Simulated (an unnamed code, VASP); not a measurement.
# Cross-check of Si27C26 (V_C) between VASP and the unnamed code

Aim: how closely do two programs agree when they are given the same cell, functional and k mesh? Of the first pair: The structure shown is the start of the unnamed-code relaxation below; VASP solves that cell, so the two are compared at the walk's first step.

Main program and level: unnamed code; plane waves, with VASP 6.6.1 beside it; r2SCAN.

**1. Starting point**

The cell holds 53 atoms: 27 Si and 26 C. Cell: a = 9.242 Å, b = 9.242 Å, c = 9.242 Å, α = 60.0°, β = 60.0°, γ = 60.0°. It derives from SiC (SiC (F-43m)). Nearest the centre at fractional (0.417, 0.417, 0.417): Si14 at 1.85 Å, Si17 at 1.86 Å, Si15 at 1.87 Å, Si23 at 1.87 Å, C46 at 3.03 Å, C42 at 3.03 Å, C48 at 3.04 Å, C40 at 3.05 Å. The cell carries charge +1.

**2. The unnamed code: relaxation, r2SCAN**

The unnamed code runs on its PAW soft_1 files.

The two programs are compared at the cell with which this relaxation starts, whose forces are those of its first step.

input.yaml

```yaml
crystal:
  lattice:
    - [0.0, 6.53488873, 6.53488873]
    - [6.53488873, 0.0, 6.53488873]
    - [6.53488873, 6.53488873, 0.0]
  atoms:
    - { symbol: Si, position: [0.0, 0.0, 0.0] }
    - { symbol: C, position: [0.08333333, 0.08333333, 0.08333333] }
    - { symbol: Si, position: [0.0, 0.0, 0.33333333] }
    - { symbol: C, position: [0.08333333, 0.08333333, 0.41666667] }
    - { symbol: Si, position: [0.0, 0.0, 0.66666667] }
    - { symbol: C, position: [0.08333333, 0.08333333, 0.75] }
    - { symbol: Si, position: [0.0, 0.33333333, 0.0] }
    - { symbol: C, position: [0.08333333, 0.41666667, 0.08333333] }
    - { symbol: Si, position: [0.0, 0.33333333, 0.33333333] }
    - { symbol: C, position: [0.08333333, 0.41666667, 0.41666667] }
    - { symbol: Si, position: [0.0, 0.33333333, 0.66666667] }
    - { symbol: C, position: [0.08333333, 0.41666667, 0.75] }
    - { symbol: Si, position: [0.0, 0.66666667, 0.0] }
    - { symbol: C, position: [0.08333333, 0.75, 0.08333333] }
    - { symbol: Si, position: [0.0, 0.66666667, 0.33333333] }
    - { symbol: C, position: [0.08333333, 0.75, 0.41666667] }
    - { symbol: Si, position: [0.0, 0.66666667, 0.66666667] }
    - { symbol: C, position: [0.08333333, 0.75, 0.75] }
    - { symbol: Si, position: [0.33333333, 0.0, 0.0] }
    - { symbol: C, position: [0.41666667, 0.08333333, 0.08333333] }
    - { symbol: Si, position: [0.33333333, 0.0, 0.33333333] }
    - { symbol: C, position: [0.41666667, 0.08333333, 0.41666667] }
    - { symbol: Si, position: [0.33333333, 0.0, 0.66666667] }
    - { symbol: C, position: [0.41666667, 0.08333333, 0.75] }
    - { symbol: Si, position: [0.33333333, 0.33333333, 0.0] }
    - { symbol: C, position: [0.41666667, 0.41666667, 0.08333333] }
    - { symbol: Si, position: [0.33333333, 0.33333333, 0.33333333] }
    - { symbol: Si, position: [0.33333333, 0.33333333, 0.66666667] }
    - { symbol: C, position: [0.41666667, 0.41666667, 0.75] }
    - { symbol: Si, position: [0.33333333, 0.66666667, 0.0] }
    - { symbol: C, position: [0.41666667, 0.75, 0.08333333] }
    - { symbol: Si, position: [0.33333333, 0.66666667, 0.33333333] }
    - { symbol: C, position: [0.41666667, 0.75, 0.41666667] }
    - { symbol: Si, position: [0.33333333, 0.66666667, 0.66666667] }
    - { symbol: C, position: [0.41666667, 0.75, 0.75] }
    - { symbol: Si, position: [0.66666667, 0.0, 0.0] }
    - { symbol: C, position: [0.75, 0.08333333, 0.08333333] }
    - { symbol: Si, position: [0.66666667, 0.0, 0.33333333] }
    - { symbol: C, position: [0.75, 0.08333333, 0.41666667] }
    - { symbol: Si, position: [0.66666667, 0.0, 0.66666667] }
    - { symbol: C, position: [0.75, 0.08333333, 0.75] }
    - { symbol: Si, position: [0.66666667, 0.33333333, 0.0] }
    - { symbol: C, position: [0.75, 0.41666667, 0.08333333] }
    - { symbol: Si, position: [0.66666667, 0.33333333, 0.33333333] }
    - { symbol: C, position: [0.75, 0.41666667, 0.41666667] }
    - { symbol: Si, position: [0.66666667, 0.33333333, 0.66666667] }
    - { symbol: C, position: [0.75, 0.41666667, 0.75] }
    - { symbol: Si, position: [0.66666667, 0.66666667, 0.0] }
    - { symbol: C, position: [0.75, 0.75, 0.08333333] }
    - { symbol: Si, position: [0.66666667, 0.66666667, 0.33333333] }
    - { symbol: C, position: [0.75, 0.75, 0.41666667] }
    - { symbol: Si, position: [0.66666667, 0.66666667, 0.66666667] }
    - { symbol: C, position: [0.75, 0.75, 0.75] }
  host:
    repeats: [3, 3, 3]
    atoms:
      - { symbol: Si, position: [0.0, 0.0, 0.0] }
      - { symbol: C, position: [0.25, 0.25, 0.25] }
total_charge: 1
basis:
  ecutwfc: 500
  xc_grid: 2
hamiltonian:
  xc: r2scan
  pseudopotentials: { kind: paw, paw: { folder: soft_1 } }
kpoints:
  mp_grid: { grid: [2, 2, 2], shift: [0.5, 0.5, 0.5] }
magnetization:
  spin_polarized: true
  initial_magnetization: 1
  spin_locking: { lock_magnetization: hard }
scf:
  occupations: { method: fixed }
  max_iter: 100
output:
  forces: true
  charged_corrections:
    epsilon: 7.06
    static_epsilon: 10.43
    defect_position: [0.416667, 0.416667, 0.416667]
relax:
  f_tol: 0.02
  max_steps: 80
  random_displacement: { amplitude: 0.05, seed: 215 }
checkpoint:
  write: "../qp1_M1.relax.run"
  compress: false
  write_wavefunctions: true
  write_every: 100000
```

Launch:

```
$ dft run input.yaml --threads 4 --pin off --max-ram 7536MiB --backend cpu --events-out ev --progress --plain --runs-dir out
```

Numbers of over 12 decimals in the logs are rounded to 6 here.

What it wrote:

```text
Warning: This run holds its total moment fixed (magnetization.spin_locking.lock_magnetization: hard) and mixes its density by anderson or broyden (scf.mixing.algorithm, typed or taken by auto). Slabs with a fixed moment have converged under broyden above another state at the same moment, at the default mixing steps and at smaller ones, and under scf.lower_state_search: standard, light or off a state that such a mixer [...]
Engine: dft, x86_64-unknown-linux-gnu
Pseudopotentials: kind: paw
Pseudopotential: Si, paw, valence charge 4, recommended cutoff 500 eV (meta_gga), soft_1/Si.paw
Pseudopotential: C, paw, valence charge 4, recommended cutoff 500 eV (meta_gga), soft_1/C.paw
Functional definition: r2SCAN
  parameter k0 = 0.174
  parameter k1 = 0.065
  parameter a1 = 4.9479
  exchange = r2scan_x(k0 = k0, k1 = k1, a1 = a1)
  correlation = r2scan_c
Crystal: 53 atoms, lattice volume = 558.142 Å³
Basis set: ecut = 500 eV, 14163 PW (Γ), exchange–correlation on 144×144×144 points (8 copies of the dense FFT grid, shifted against one another)
Bands: 159, of which v1, the nominal top of the filled ones, is band 106 counted from 1 (105 counted from 0)
Symmetry: 1 space group operations
k-points: 4 of 8 (time reversal used)
Non-local potential: Si, projectors of the file, l = 0: 2, l = 1: 2, l = 2: 1
Non-local potential: C, projectors of the file, l = 0: 2, l = 1: 2, l = 2: 1
PAW form: soft (Blöchl's): semilocal exchange-correlation on the pseudo side does not see the compensation charge
PAW frozen core: Si, regenerated for the run's functional (the file was generated under x = pbe(κ = 0.804, μ = 0.219515), c = pbe(β = 0.066725))
PAW frozen core: C, regenerated for the run's functional (the file was generated under x = pbe(κ = 0.804, μ = 0.219515), c = pbe(β = 0.066725))
PAW one-centre angular grid: Si, 302 points (default); XC on 160 Gauss nodes
PAW one-centre angular grid: C, 302 points (default); XC on 219 of its mesh's 2255 points in the sphere
Initial density: superposition of atomic densities (chi_scale 0.1, normalization cell)
Starting moments: Σ|m| = 1 μB on 53 of 53 sites
Initial wavefunctions: pseudopotential atomic-orbital guess
Functional: x = r2scan, c = r2scan; τ floored in thin density (d = 2e-4 eV/Å³)
SCF iter   1: F=—  HF=-23857.544476 eV  |F-HF|=—  |Δ(HF+E_count)|=         —  Δρ=7.33e-2 (↑7.21e-2 ↓7.33e-2)  dr2=1.54e2  dr2_τ=3.72e0  dr2_m=1.06e-2  M=1.000 μB ∫|m|=1.000 μB  β_m=1.20  ethr=3.10e-3  ⟨swp⟩=5.0  Hψ=4458  notcnv=0  defer=399
preconditioner: auto → Resta (q_TF=auto, 2.320 Å⁻¹)  ε∞=3.9  [insulator: Δε(μ)=0.242 eV  Ē_g=13.513 eV  n_scr=112 (ndim 8)  ℏωp=22.8 eV  f_vac=0.000  ε∞_Penn≈3.9]
spin=Collinear: Resta preconditioning applied to the charge; magnetization (m = ρ↑ − ρ↓) channel mixes plain (no charge-response kernel on spin).
SCF iter   2: F=—  HF=-23827.168205 eV  |F-HF|=—  |Δ(HF+E_count)|=    3.04e1  Δρ=4.18e-2 (↑4.18e-2 ↓4.18e-2)  dr2=4.87e1  dr2_τ=2.03e-1  dr2_m=5.14e-3  M=1.000 μB ∫|m|=1.043 μB  β_m=1.20  ethr=3.10e-3  ⟨swp⟩=3.0  Hψ=2252  notcnv=0  defer=398  κ⁻¹=1.0e0(r=1)
SCF iter   3: F=—  HF=-23817.831864 eV  |F-HF|=—  |Δ(HF+E_count)|=    9.34e0  Δρ=1.58e-2 (↑1.58e-2 ↓1.58e-2)  dr2=3.88e0  dr2_τ=1.75e-2  dr2_m=1.67e-3  M=1.000 μB ∫|m|=1.150 μB  β_m=1.20  ethr=3.10e-3  ⟨swp⟩=3.1  Hψ=2182  notcnv=0  defer=403  κ⁻¹=5.7e-2(r=2)
SCF iter   4: F=—  HF=-23818.211380 eV  |F-HF|=—  |Δ(HF+E_count)|=   3.80e-1  Δρ=1.05e-2 (↑1.05e-2 ↓1.05e-2)  dr2=1.44e0  dr2_τ=7.39e-3  dr2_m=1.10e-4  M=1.000 μB ∫|m|=1.138 μB  β_m=1.20  ethr=1.84e-3  ⟨swp⟩=3.0  Hψ=1794  notcnv=0  defer=410  κ⁻¹=3.4e-3(r=3)
SCF iter   5: F=—  HF=-23818.458067 eV  |F-HF|=—  |Δ(HF+E_count)|=   2.47e-1  Δρ=1.22e-3 (↑1.16e-3 ↓1.22e-3)  dr2=2.87e-2  dr2_τ=2.83e-4  dr2_m=3.33e-4  M=1.000 μB ∫|m|=1.134 μB  β_m=1.20  ethr=6.83e-4  ⟨swp⟩=3.0  Hψ=1752  notcnv=0  defer=411  κ⁻¹=9.5e-5(r=4)
SCF iter   6: F=—  HF=-23818.460369 eV  |F-HF|=—  |Δ(HF+E_count)|=   2.30e-3  Δρ=7.46e-4 (↑7.46e-4 ↓7.45e-4)  dr2=1.06e-2  dr2_τ=5.19e-5  dr2_m=4.11e-5  M=1.000 μB ∫|m|=1.122 μB  β_m=1.20  ethr=1.36e-5  ⟨swp⟩=2.6  Hψ=1552  notcnv=0  defer=412  κ⁻¹=7.4e-5(r=5)
SCF iter   7: F=—  HF=-23818.462112 eV  |F-HF|=—  |Δ(HF+E_count)|=   1.74e-3  Δρ=3.14e-4 (↑3.06e-4 ↓3.14e-4)  dr2=1.39e-3  dr2_τ=7.36e-6  dr2_m=1.59e-5  M=1.000 μB ∫|m|=1.122 μB  β_m=1.20  ethr=5.00e-6  ⟨swp⟩=2.9  Hψ=1555  notcnv=0  defer=412  κ⁻¹=6.0e-6(r=6)
[...]
k-point 2 ↑: bands = [... 102 lower, 8.4600, 8.6844, 8.8442, 10.6735, 11.2318, 11.5054, 11.7003, 12.8936, ... 49 higher]
  k-point 3 ↓: bands = [... 102 lower, 8.4691, 8.7332, 8.8586, 11.2566, 11.4900, 11.9668, 11.9963, 12.9747, ... 49 higher]
--- Relaxed structure (7 steps of the walk, 7 accepted, 0 SCFs on fresh bases) ---
  F+E_penalty+E_count = -23820.32482260 eV   max|allowed force component| = 1.898e-2 eV/Å
  atoms:
    - { symbol: Si, position: [0.000111808, 7.546009132126943e-5, 0.00020843] }
    - { symbol: C, position: [0.083553, 0.083481, 0.083651] }
    - { symbol: Si, position: [0.00112704, 0.00103585, 0.332806] }
    - { symbol: C, position: [0.083564, 0.083486, 0.417294] }
    - { symbol: Si, position: [8.084036472060728e-5, 2.518953485868768e-5, 0.667652] }
    - { symbol: C, position: [0.083642, 0.083605, 0.750393] }
    - { symbol: Si, position: [0.00108271, 0.332640, 0.00124787] }
    - { symbol: C, position: [0.083555, 0.417137, 0.083651] }
    - { symbol: Si, position: [0.00106174, 0.332668, 0.332827] }
    - { symbol: C, position: [0.083130, 0.417686, 0.417813] }
    - { symbol: Si, position: [-0.000239212, 0.332764, 0.667838] }
    - { symbol: C, position: [0.083330, 0.417650, 0.749263] }
    - { symbol: Si, position: [6.96083126103253e-5, 0.667500, 0.000173871] }
    - { symbol: C, position: [0.083641, 0.750256, 0.083730] }
    - { symbol: Si, position: [-0.000282943, 0.667701, 0.332902] }
    - { symbol: C, position: [0.083358, 0.749041, 0.417813] }
    - { symbol: Si, position: [-0.000112427, 0.667528, 0.667700] }
    - { symbol: C, position: [0.083717, 0.750243, 0.750396] }
    - { symbol: Si, position: [0.332722, 0.00103941, 0.00119003] }
    - { symbol: C, position: [0.417190, 0.083496, 0.083649] }
    - { symbol: Si, position: [0.332742, 0.00100213, 0.332819] }
    - { symbol: C, position: [0.417702, 0.083222, 0.417785] }
    - { symbol: Si, position: [0.332807, -0.000258013, 0.667815] }
    - { symbol: C, position: [0.417723, 0.083293, 0.749235] }
    - { symbol: Si, position: [0.332746, 0.332682, 0.00113325] }
    - { symbol: C, position: [0.417734, 0.417731, 0.083094] }
    - { symbol: Si, position: [0.330081, 0.330248, 0.329942] }
    - { symbol: Si, position: [0.331260, 0.331260, 0.674725] }
    - { symbol: C, position: [0.417853, 0.417791, 0.749421] }
    - { symbol: Si, position: [0.332817, 0.667735, -0.000240732] }
    - { symbol: C, position: [0.417719, 0.749083, 0.083392] }
    - { symbol: Si, position: [0.331285, 0.674485, 0.331292] }
    - { symbol: C, position: [0.417837, 0.749163, 0.417922] }
    - { symbol: Si, position: [0.332914, 0.667581, 0.667707] }
    - { symbol: C, position: [0.417133, 0.750303, 0.750330] }
    - { symbol: Si, position: [0.667554, 2.0258593402155967e-5, 0.000181486] }
    - { symbol: C, position: [0.750290, 0.083611, 0.083739] }
    - { symbol: Si, position: [0.667739, -0.000299136, 0.332910] }
    - { symbol: C, position: [0.749172, 0.083223, 0.417833] }
    - { symbol: Si, position: [0.667628, -0.000223483, 0.667704] }
    - { symbol: C, position: [0.750294, 0.083672, 0.750399] }
    - { symbol: Si, position: [0.667751, 0.332787, -0.000190207] }
    - { symbol: C, position: [0.749074, 0.417638, 0.083543] }
    - { symbol: Si, position: [0.674717, 0.331076, 0.331516] }
    - { symbol: C, position: [0.749315, 0.417793, 0.417956] }
    - { symbol: Si, position: [0.667660, 0.332881, 0.667734] }
    - { symbol: C, position: [0.750323, 0.417107, 0.750387] }
    - { symbol: Si, position: [0.667606, 0.667538, -4.9292844690129733e-5] }
    - { symbol: C, position: [0.750290, 0.750239, 0.083821] }
    - { symbol: Si, position: [0.667633, 0.667574, 0.333022] }
    - { symbol: C, position: [0.750277, 0.750269, 0.417228] }
    - { symbol: Si, position: [0.667029, 0.667002, 0.667119] }
    - { symbol: C, position: [0.750356, 0.750266, 0.750443] }
```

Elapsed: 8 min, on 4 threads of Intel Xeon Platinum 8175M at 2.50GHz (Skylake/Cascade Lake), shared host; peak memory 3.2 GiB.

**3. VASP: single point, r2SCAN, start cell, pair 1**

The same cell, functional and mesh now go to VASP, with its own data sets.

Lines of VASP's logs that name or quote its potential files are left out.

INCAR

```
SYSTEM = Si27C26
PREC = Accurate
ENCUT = 580
EDIFF = 1E-06
NELM = 200
ISMEAR = 0
SIGMA = 0.01
LREAL = Auto
ALGO = Normal
METAGGA = R2SCAN
LASPH = .TRUE.
NELECT = 211
NBANDS = 144
ISPIN = 2
MAGMOM = 0 0.01 0 0.01 0.01 0 0 0 0 0.01 0.01 0 0.01 0.03 0.04 0 0.04 0 0 0 0 0 0.04 0 0 0 0 0 -0 -0 -0 0.01 0 -0 0 -0 -0 0.01 0 0.01 0.01 0 0.01 -0 -0 0 -0 0 0.01 -0 -0 -0 0
LORBIT = 11
LWAVE = .FALSE.
LCHARG = .FALSE.
ISIF = 2
ISYM = 0
NUPDOWN = 1
GGA_COMPAT = .FALSE.
LMIXTAU = .TRUE.
KPAR = 4
```

POSCAR

```
Si27C26
1.0
    0.0000000000      6.5348887282      6.5348887282
    6.5348887282      0.0000000000      6.5348887282
    6.5348887282      6.5348887282      0.0000000000
Si C
27 26
Direct
    0.0044734503      0.9969210646      0.9955559305
    0.0058025472      0.0004454552      0.3318148312
    0.0034935560      0.0041399328      0.6626740225
    0.9961327574      0.3338476125      0.0060181591
    0.9983306525      0.3399334086      0.3310059421
    0.0032972252      0.3373049017      0.6613771374
    0.0035715222      0.6602582966      0.0008287058
    0.0015847248      0.6700704759      0.3348392132
    0.9954224163      0.6673930011      0.6724422072
    0.3388668258      0.9947253884      0.9996876764
    0.3269336463      0.0033452750      0.3339305520
    0.3375713179      0.0001801102      0.6683812352
    0.3340738597      0.3359683066      0.0030741916
    0.3384815858      0.3354501647      0.3304636987
    0.3335184562      0.3395069285      0.6637857476
    0.3390667526      0.6619317757      0.9983276685
    0.3391597917      0.6631423549      0.3343644538
    0.3320317438      0.6659832602      0.6624433376
    0.6723640115      0.0012898460      0.9964444689
    0.6676214671      0.9971523616      0.3391649181
    0.6692632701      0.0028572789      0.6601474301
    0.6639582831      0.3322314412      0.0065275021
    0.6641408416      0.3315093172      0.3399452680
    0.6677796182      0.3285617536      0.6647648767
    0.6683382352      0.6612219702      0.0049674909
    0.6666082899      0.6674190153      0.3276136885
    0.6604908177      0.6704193724      0.6691783413
    0.0780333103      0.0875340077      0.0814130159
    0.0832403615      0.0893108551      0.4120678426
    0.0831876444      0.0801843798      0.7562936732
    0.0893556913      0.4170500239      0.0810273169
    0.0775300883      0.4206387613      0.4156574982
    0.0845383943      0.4215452037      0.7442392981
    0.0812667242      0.7514658939      0.0887298964
    0.0840947754      0.7449184221      0.4222036694
    0.0817223555      0.7482219979      0.7468446217
    0.4162484800      0.0824169351      0.0786791515
    0.4170524723      0.0813156156      0.4226299199
    0.4127765004      0.0839849801      0.7472753865
    0.4216561467      0.4143564049      0.0855093366
    0.4101851021      0.4197886321      0.7524346939
    0.4174834666      0.7436028679      0.0869543497
    0.4126316625      0.7464817234      0.4212665455
    0.4218291412      0.7468368174      0.7521535109
    0.7481998093      0.0786733365      0.0840417523
    0.7448705253      0.0883762561      0.4148665896
    0.7548429216      0.0843900368      0.7499283773
    0.7449426000      0.4206097631      0.0867883178
    0.7466547944      0.4213516273      0.4194971198
    0.7476980410      0.4194050754      0.7545592136
    0.7556245723      0.7477643007      0.0844818516
    0.7523456335      0.7502475105      0.4203508452
    0.7489715133      0.7528687487      0.7442034137
```

KPOINTS

```
Points of the shifted mesh
8
Reciprocal
 0.2500000000  0.2500000000  0.2500000000 1
 0.2500000000  0.2500000000  0.7500000000 1
 0.2500000000  0.7500000000  0.2500000000 1
 0.2500000000  0.7500000000  0.7500000000 1
 0.7500000000  0.2500000000  0.2500000000 1
 0.7500000000  0.2500000000  0.7500000000 1
 0.7500000000  0.7500000000  0.2500000000 1
 0.7500000000  0.7500000000  0.7500000000 1
```

Potentials, in the order of the species: Si and C (PBE family, release 64).

Launch:

```
$ mpirun -np 8 vasp_std
```

What it wrote:

```text
[banner, memory and clock lines left out]
running    8 mpi-ranks, on    1 nodes
[...]
|                                                                             |
|           W    W    AA    RRRRR   N    N  II  N    N   GGGG   !!!           |
|           W    W   A  A   R    R  NN   N  II  NN   N  G    G  !!!           |
|           W    W  A    A  R    R  N N  N  II  N N  N  G       !!!           |
|           W WW W  AAAAAA  RRRRR   N  N N  II  N  N N  G  GGG   !            |
|           WW  WW  A    A  R   R   N   NN  II  N   NN  G    G                |
|           W    W  A    A  R    R  N    N  II  N    N   GGGG   !!!           |
|                                                                             |
|     For optimal performance we recommend to set                             |
|       NCORE = 2 up to number-of-cores-per-socket                            |
|     NCORE specifies how many cores store one orbital (NPAR=cpu/NCORE).      |
|     This setting can greatly improve the performance of VASP for DFT.       |
[...]
DAV:   5    -0.594301586534E+03   -0.45307E-01   -0.45247E-01  5544   0.157E+00BRMIX: very serious problems
 the old and the new charge density differ
 old charge density:   212.00000 new  211.00000
BRMIX: very serious problems
 the old and the new charge density differ
 old charge density:   212.00000 new  211.00000
BRMIX: very serious problems
 the old and the new charge density differ
 old charge density:   212.00000 new  211.00000
BRMIX: very serious problems
 the old and the new charge density differ
 old charge density:   212.00000 new  211.00000
    0.470E+01
DAV:   6    -0.533645413512E+03    0.60656E+02   -0.14853E+02  5312   0.239E+01    0.266E+01
DAV:   7    -0.508277235874E+03    0.25368E+02   -0.11168E+01  5328   0.848E+00    0.109E+01
DAV:   8    -0.511435342074E+03   -0.31581E+01   -0.12593E+01  5320   0.880E+00    0.609E+00
DAV:   9    -0.513710773069E+03   -0.22754E+01   -0.30862E+00  5040   0.521E+00    0.205E+00
[...]
DAV:  24    -0.514762627413E+03    0.41080E-04   -0.15059E-04  5400   0.309E-02    0.247E-02
DAV:  25    -0.514762627833E+03   -0.42000E-06   -0.32772E-05  5712   0.145E-02    0.760E-03
DAV:  26    -0.514762627555E+03    0.27799E-06   -0.81391E-07  2736   0.268E-03
   1 F= -.51476263E+03 E0= -.51476263E+03  d E =-.358196E-06  mag=     1.0000
```

Hardware: 8 MPI ranks of AMD EPYC 9R45 (Zen 5), shared host.

OUTCAR, selected parts (step 3):

```text
  FREE ENERGIE OF THE ION-ELECTRON SYSTEM (eV)
  ---------------------------------------------------
  free  energy   TOTEN  =      -514.7626275546 eV

  energy  without entropy=     -514.7626271964  energy(sigma->0) =     -514.76262738

 magnetization (x)
# of ion       s       p       d       tot
------------------------------------------
    1        0.000   0.000   0.000   0.000
    2        0.005   0.005   0.000   0.011
    3        0.000   0.000   0.000   0.000
    4        0.005   0.005   0.000   0.011
    5        0.004   0.003   0.000   0.006
    6        0.000  -0.000   0.000   0.000
    7        0.000   0.000   0.000   0.000
    8        0.000   0.000   0.000   0.001
    9        0.001   0.000   0.000   0.001
   10        0.006   0.005   0.000   0.011
   11        0.003   0.003   0.000   0.006
   12        0.000  -0.000   0.000   0.000
   13        0.005   0.006   0.000   0.012
[...]
--------------------------------------------------
tot          0.165   0.277   0.000   0.442
```

The cell is charged against a uniform background.

The run ends at a pressure of -3.58 GPa, with forces up to 2.4 eV/Å.

(Part 1 of 2 ends here.)

[Lines on the potential files, build, host, timing and source positions are cut from VASP's logs without a mark.]

[Logs are printed without paths, hosts, clocks, repeated set-up lines and the standing remarks that a program may print on its own settings, such as how far it seeks lower states.]

[Hosts, paths, dates, database ids (printed as entryN), source tags and the programs' standing remarks are cut or masked in the printed files.]

[VASP runs that did not converge can be left out without a line of their own.]
